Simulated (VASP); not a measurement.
# Ca5Zn3 in VASP: single point with r2SCAN

Aim: the single point of Ca5Zn3 with r2SCAN.

All numbers are computed with VASP 6.6.1; they aren't measurements. Logs are shortened: lines on timing, memory, paths and dates and some standing lists are left out, and cuts for length are marked.

**1. The cell of the first run**

The typed cell holds 16 atoms: a = 8.442 Å, b = 8.442 Å, c = 6.567 Å, α = 90.00°, β = 90.00°, γ = 120.00°.

**2. Single point, r2SCAN**

POSCAR

```
Ca5Zn3
1.0
    8.4419150000      0.0000000000      0.0000000000
   -4.2209580000      7.3109150000      0.0000000000
    0.0000000000      0.0000000000      6.5669940000
Ca Zn
10 6
Direct
    0.2525000000      0.0000000000      0.2500000000
    0.2525000000      0.2525000000      0.7500000000
    0.0000000000      0.2525000000      0.2500000000
    0.7475000000      0.0000000000      0.7500000000
    0.7475000000      0.7475000000      0.2500000000
    0.0000000000      0.7475000000      0.7500000000
    0.3333000000      0.6667000000      0.0000000000
    0.6666000000      0.3333000000      0.5000000000
    0.6667000000      0.3333000000      0.0000000000
    0.3334000000      0.6667000000      0.5000000000
    0.6108900000      0.0000000000      0.2500000000
    0.6108900000      0.6108900000      0.7500000000
    0.0000000000      0.6108900000      0.2500000000
    0.3891100000      0.0000000000      0.7500000000
    0.3891100000      0.3891100000      0.2500000000
    0.0000000000      0.3891100000      0.7500000000
```

INCAR.step1

```
SYSTEM = Ca5Zn3
ALGO = Normal
EDIFF = 1E-5
ENCUT = 550
GGA = PE
GGA_COMPAT = .False.
ISMEAR = -1
KPAR = 4
LASPH = .True.
LCHARG = .False.
LREAL = .False.
LWAVE = .True.
NBANDS = 100
NELM = 120
PREC = Accurate
SIGMA = 0.0742
```

INCAR.step2

```
SYSTEM = Ca5Zn3
ALGO = Normal
EDIFF = 1E-6
ENCUT = 550
GGA_COMPAT = .False.
ISIF = 2
ISMEAR = -1
ISTART = 1
KPAR = 4
LASPH = .True.
LCHARG = .True.
LMIXTAU = .True.
LREAL = .False.
LVHAR = .True.
LWAVE = .False.
METAGGA = R2SCAN
NBANDS = 100
NELM = 120
PREC = Accurate
SIGMA = 0.0742
```

KPOINTS

```
k-points
0
Gamma
  5 5 5
  0 0 0
```

Potentials or basis: VASP PAW PBE potentials, release 64 (Ca_sv, Zn).

Launch:

```bash
$ cat potpaw_PBE.64/Ca_sv/POTCAR potpaw_PBE.64/Zn/POTCAR > POTCAR
$ cp INCAR.step1 INCAR
$ mpirun -np 4 vasp_std > vasp.out
$ cp INCAR.step2 INCAR
$ mpirun -np 4 vasp_std > vasp.out
```

OUTCAR:

```text
SYSTEM = Ca5Zn3
   EDIFF = 1E-6
   ENCUT = 550
   ISIF = 2
   ISMEAR = -1
   ISTART = 1
   LASPH = .True.
   LREAL = .False.
   METAGGA = R2SCAN
   NELM = 120
   PREC = Accurate

 ion  position               nearest neighbor table
   1  0.252  0.000  0.250-  13 2.89  15 2.89  11 3.03
   2  0.252  0.252  0.750-  16 2.89  14 2.89  12 3.03
   3  0.000  0.252  0.250-  15 2.89  11 2.89  13 3.03
   4  0.748  0.000  0.750-  16 2.89  12 2.89  14 3.03
   5  0.748  0.748  0.250-  13 2.89  11 2.89  15 3.03
   6  0.000  0.748  0.750-  12 2.89  14 2.89  16 3.03
   7  0.333  0.667  0.000-  13 3.08  14 3.08  16 3.08  11 3.08  12 3.08  15 3.08
   8  0.667  0.333  0.500-  15 3.08  14 3.08  12 3.08  11 3.08  16 3.08  13 3.08
   9  0.667  0.333  0.000-  16 3.08  11 3.08  13 3.08  14 3.08  15 3.08  12 3.08
  10  0.333  0.667  0.500-  12 3.08  11 3.08  15 3.08  14 3.08  13 3.08  16 3.08
  11  0.611  0.000  0.250-   3 2.89   5 2.89   1 3.03  10 3.08   9 3.08   7 3.08   8 3.08
  12  0.611  0.611  0.750-   6 2.89   4 2.89   2 3.03  10 3.08   8 3.08   7 3.08   9 3.08
  13  0.000  0.611  0.250-   5 2.89   1 2.89   3 3.03   7 3.08   9 3.08  10 3.08   8 3.08
  14  0.389  0.000  0.750-   6 2.89   2 2.89   4 3.03   8 3.08   7 3.08   9 3.08  10 3.08
  15  0.389  0.389  0.250-   3 2.89   1 2.89   5 3.03   8 3.08  10 3.08   9 3.08   7 3.08
  16  0.000  0.389  0.750-   2 2.89   4 2.89   6 3.03   9 3.08   7 3.08   8 3.08  10 3.08

  LATTYP: Found a hexagonal cell.
 ALAT       =     8.4419150000
 C/A-ratio  =     0.7779033549

  Lattice vectors:

 A1 = (   8.4419150000,   0.0000000000,   0.0000000000)
 A2 = (  -4.2209580000,   7.3109150000,   0.0000000000)
 A3 = (   0.0000000000,   0.0000000000,   6.5669940000)

Analysis of symmetry for initial positions (statically):
=====================================================================
 Subroutine PRICEL returns:
 Original cell was already a primitive cell.

 Routine SETGRP: Setting up the symmetry group for a
 hexagonal supercell.

 Subroutine GETGRP returns: Found  4 space group operations
 (whereof  2 operations were pure point group operations)
 out of a pool of 24 trial point group operations.

The static configuration has the point symmetry S_2 .
 The point group associated with its full space group is C_2h.

Analysis of symmetry for dynamics (positions and initial velocities):
=====================================================================
 Subroutine PRICEL returns:
 Original cell was already a primitive cell.

 Routine SETGRP: Setting up the symmetry group for a
 hexagonal supercell.

 Subroutine GETGRP returns: Found  4 space group operations
 (whereof  2 operations were pure point group operations)
 out of a pool of 24 trial point group operations.

The dynamic configuration has the point symmetry S_2 .
 The point group associated with its full space group is C_2h.

 Subroutine INISYM returns: Found  4 space group operations
 (whereof  2 operations are pure point group operations),
 and found     1 'primitive' translations

----------------------------------------------------------------------------------------

                                     Primitive cell

  volume of cell :     405.3025

  direct lattice vectors                    reciprocal lattice vectors
     8.441915000  0.000000000  0.000000000     0.118456535  0.068390900  0.000000000
    -4.220958000  7.310915000  0.000000000     0.000000000  0.136781784  0.000000000
     0.000000000  0.000000000  6.566994000     0.000000000  0.000000000  0.152276673

  length of vectors
     8.441915000  8.441917115  6.566994000     0.136781819  0.136781784  0.152276673

  position of ions in fractional coordinates (direct lattice)
     0.252500000  0.000000000  0.250000000
     0.252500000  0.252500000  0.750000000
     0.000000000  0.252500000  0.250000000
     0.747500000  0.000000000  0.750000000
     0.747500000  0.747500000  0.250000000
     0.000000000  0.747500000  0.750000000
[... 8 lines left out ...]
     0.389110000  0.389110000  0.250000000
     0.000000000  0.389110000  0.750000000

  ion indices of the primitive-cell ions
   primitive index   ion index
                 1           1
                 2           2
                 3           3
                 4           4
                 5           5
                 6           6
[... 8 lines left out ...]
                15          15
                16          16

----------------------------------------------------------------------------------------

 KPOINTS: k-points

Automatic generation of k-mesh.
 Grid dimensions read from file:
 generate k-points for:    5    5    5

 Generating k-lattice:

  Cartesian coordinates                     Fractional coordinates (reciprocal lattice)
     0.023691307  0.013678180  0.000000000     0.200000000 -0.000000000  0.000000000
     0.000000000  0.027356357  0.000000000     0.000000000  0.200000000  0.000000000
     0.000000000  0.000000000  0.030455335     0.000000000  0.000000000  0.200000000

  Length of vectors
     0.027356364  0.027356357  0.030455335

  Shift w.r.t. Gamma in fractional coordinates (k-lattice)
     0.000000000  0.000000000  0.000000000

 Subroutine IBZKPT returns following result:
 ===========================================

 Found     39 irreducible k-points:

 Following reciprocal coordinates:
            Coordinates               Weight
  0.000000  0.000000  0.000000      1.000000
  0.200000 -0.000000  0.000000      4.000000
  0.000000  0.200000  0.000000      2.000000
  0.400000 -0.000000  0.000000      4.000000
  0.000000  0.400000  0.000000      2.000000
  0.200000  0.200000  0.000000      4.000000
[... 16 lines left out ...]
 -0.200000 -0.400000  0.200000      4.000000
  0.400000  0.400000  0.200000      4.000000
 [... further k-points ...]
   k-points           NKPTS =     39   k-points in BZ     NKDIM =     39   number of bands    NBANDS=    100
   number of dos      NEDOS =    301   number of ions     NIONS =     16
   total plane-waves  NPLWV = 245000
   dimension x,y,z NGX =    70 NGY =   70 NGZ =   50
   dimension x,y,z NGXF=   140 NGYF=  140 NGZF=  100
   ions per type =              10   6
   NGX,Y,Z   is equivalent  to a cutoff of  13.79, 13.79, 12.66 a.u.
   NGXF,Y,Z  is equivalent  to a cutoff of  27.57, 27.57, 25.32 a.u.
 SYSTEM =  Ca5Zn3
   PREC   = accura    normal or accurate (medium, high low for compatibility)
   ISTART =      1    job   : 0-new  1-cont  2-samecut
   ICHARG =      0    charge: 1-file 2-atom 10-const
   ISPIN  =      1    spin polarized calculation?
   LNONCOLLINEAR =      F non collinear calculations
   LSORBIT =      F    spin-orbit coupling
   LASPH  =      T    aspherical Exc in radial PAW
   ENCUT  =  550.0 eV  40.42 Ry    6.36 a.u.  16.14 16.14 12.56*2*pi/ulx,y,z
   NELM   =    120;   NELMIN=  2; NELMDL=  0     # of ELM steps
   EDIFF  = 0.1E-05   stopping-criterion for ELM
   LREAL  =      F    real-space projection
   EDIFFG = 0.1E-04   stopping-criterion for IOM
   NSW    =      0    number of steps for IOM
   IBRION =     -1    ionic relax: 0-MD 1-quasi-New 2-CG
   NFREE  =      0    steps in history (QN), initial steepest desc. (CG)
   ISIF   =      2    stress and relaxation
   ISYM   =      2    0-nonsym 1-usesym 2-fastsym
   POTIM  = 0.5000    time-step for ionic-motion
   TEBEG  =    0.0;   TEEND  =   0.0 temperature during run
   PSTRESS=    0.0 pullay stress
   NELECT =     172.0000    total number of electrons
   NUPDOWN=      -1.0000    fix difference up-down
   EMIN   =  10.00;   EMAX   =-10.00  energy-range for DOS
   EFERMI =   0.00;   METHOD = LEGACY
   ISMEAR =    -1;   SIGMA  =   0.07  broadening in eV -4-tet -1-fermi 0-gaus
   EFERMI_NEDOS =   21; number of points for ismear=-14 and -15
   IALGO  =     38    algorithm
   IMIX   =      4    mixing-type and parameters
     AMIX     =   0.40;   BMIX     =  1.00
     AMIX_MAG =   1.60;   BMIX_MAG =  1.00
  volume/ion in A,a.u.               =      25.33       170.94
  Fermi-wavevector in a.u.,A,eV,Ry     =   1.230244  2.324824 20.592417  1.513500
  Thomas-Fermi vector in A             =   2.365100
   LORBIT       =      0    0 simple, 1 ext, 2 COOP (PROOUT), +10 PAW based schemes
   METAGGA = R2SCAN    functional components
   LHFCALC =     F    Hartree Fock is set to
   AEXX    =    0.0000 exact exchange contribution
   IVDW    =     0    specifies the selected vdW correction
   LEPSILON=     F    determine dielectric tensor
   LRPA    =     F    only Hartree local field effects (RPA)
 non-spin polarized calculation
  energy-cutoff  :      550.00
  volume of cell :      405.30
 maximum number of plane-waves:     11899
 NGX is ok and might be reduce to    70
   NGX = 33   NGY = 33   NGZ = 25

 number of electron     171.9999969 magnetization

 Free energy of the ion-electron system (eV)
  ---------------------------------------------------
  ext. energy  EPLUGINS =         0.00000000
  ---------------------------------------------------
  free energy    TOTEN  =      -124.40205340 eV

  energy without entropy =     -124.14771025  energy(sigma->0) =     -124.27488182

 E-fermi :   3.0463     XC(G=0):  -9.9739

 val. band max:        3.0353899379   @ k =  -0.2000  -0.2000   0.2000
 cond. band min:       3.0520545684   @ k =   0.2000   0.2000   0.0000
 fundamental gap:      0.0166646305
 Fermi energy:         3.0463271112

 k-point     1 :       0.0000    0.0000    0.0000
  band No.  band energies     occupation
      1     -40.0081      2.00000
      2     -39.9970      2.00000
      3     -39.9964      2.00000
      4     -39.9964      2.00000
      5     -39.9915      2.00000
      6     -39.9914      2.00000
[... 90 lines left out ...]
     97       4.5168      0.00000
     98       4.5169      0.00000

 k-point     2 :       0.2000   -0.0000    0.0000
  band No.  band energies     occupation
      1     -40.0078      2.00000
      2     -39.9970      2.00000
      3     -39.9966      2.00000
      4     -39.9964      2.00000
      5     -39.9916      2.00000
      6     -39.9914      2.00000
[... 2211 lines left out ...]
     97       4.6043      0.00000
     98       4.8656      0.00000

 k-point    24 :       0.4000    0.4000    0.2000
  band No.  band energies     occupation
      1     -40.0061      2.00000
      2     -39.9979      2.00000
      3     -39.9965      2.00000
      4     -39.9962      2.00000
      5     -39.9921      2.00000
      6     -39.9920      2.00000
[... 90 lines left out ...]
     97       4.6044      0.00000
     98       4.8653      0.00000

 [... further k-points ...]

 [bands above 98 left out]

------------------------ aborting loop because EDIFF is reached ----------------------------------------

  FORCE on cell =-STRESS in cart. coord.  units (eV):
  Direction    XX          YY          ZZ          XY          YZ          ZX
  --------------------------------------------------------------------------------------
  -------------------------------------------------------------------------------------
  Total       20.6409604     20.6409512     12.3440764     -0.0000014      0.0003593     -0.0000000
  in kB       81.5945504     81.5945140     48.7966328     -0.0000056      0.0014204     -0.0000000
  external PRESSURE =      70.6618991 kB  Pullay stress =       0.0000000 kB

 VOLUME and BASIS-vectors are now :
 -----------------------------------------------------------------------------
  energy-cutoff  :      550.00
  volume of cell :      405.30
      direct lattice vectors                 reciprocal lattice vectors
     8.441915000  0.000000000  0.000000000     0.118456535  0.068390900  0.000000000
    -4.220958000  7.310915000  0.000000000     0.000000000  0.136781784  0.000000000
     0.000000000  0.000000000  6.566994000     0.000000000  0.000000000  0.152276673

 POSITION                                       TOTAL-FORCE (eV/Angst)
 -----------------------------------------------------------------------------------
      2.13158      0.00000      1.64175         0.022287      0.000000     -0.000000
      1.06579      1.84601      4.92525         0.011106      0.019872      0.000495
     -1.06579      1.84601      1.64175        -0.011106      0.019872      0.000495
      6.31033      0.00000      4.92525        -0.022287      0.000000      0.000000
      3.15517      5.46491      1.64175        -0.011106     -0.019872     -0.000495
     -3.15517      5.46491      4.92525         0.011106     -0.019872     -0.000495
[... 8 lines left out ...]
      1.64242      2.84475      1.64175         0.186666      0.323761     -0.000734
     -1.64242      2.84475      4.92525        -0.186666      0.323761     -0.000734
 -----------------------------------------------------------------------------------
    total drift:                                0.000000      0.000000     -0.000000

  FREE ENERGIE OF THE ION-ELECTRON SYSTEM (eV)
  ---------------------------------------------------
  free  energy   TOTEN  =      -124.4020533985 eV

  energy  without entropy=     -124.1477102474  energy(sigma->0) =     -124.27488182
```

Wall time 26 min (4 MPI ranks of Intel Xeon Platinum 8488C (Sapphire Rapids), shared host); peak memory 1.4 GiB.

What came out:

* Free energy: -124.4021 eV
* Pressure: 7.1 GPa
* Largest force: 0.374 eV/Å
* Band gap on the k mesh: zero (band 86 reaches 3.49 eV, above the bottom of band 87 at 2.83 eV)

Forces in eV/Å, atoms in the order of the input:
```
Ca   0.022  0.000  0.000
Ca   0.011  0.020  0.000
Ca  -0.011  0.020  0.000
Ca  -0.022  0.000  0.000
Ca  -0.011 -0.020  0.000
Ca   0.011 -0.020  0.000
Ca   0.002 -0.001  0.000
Ca   0.002  0.001  0.000
Ca  -0.002  0.001  0.000
Ca  -0.002 -0.001  0.000
Zn  -0.373  0.000  0.000
Zn  -0.187 -0.324  0.001
Zn   0.187 -0.324  0.001
Zn   0.373  0.000  0.000
Zn   0.187  0.324 -0.001
Zn  -0.187  0.324 -0.001
```

Caveat: the PAW data sets were made with another functional, which shifts forces and pressure a little.
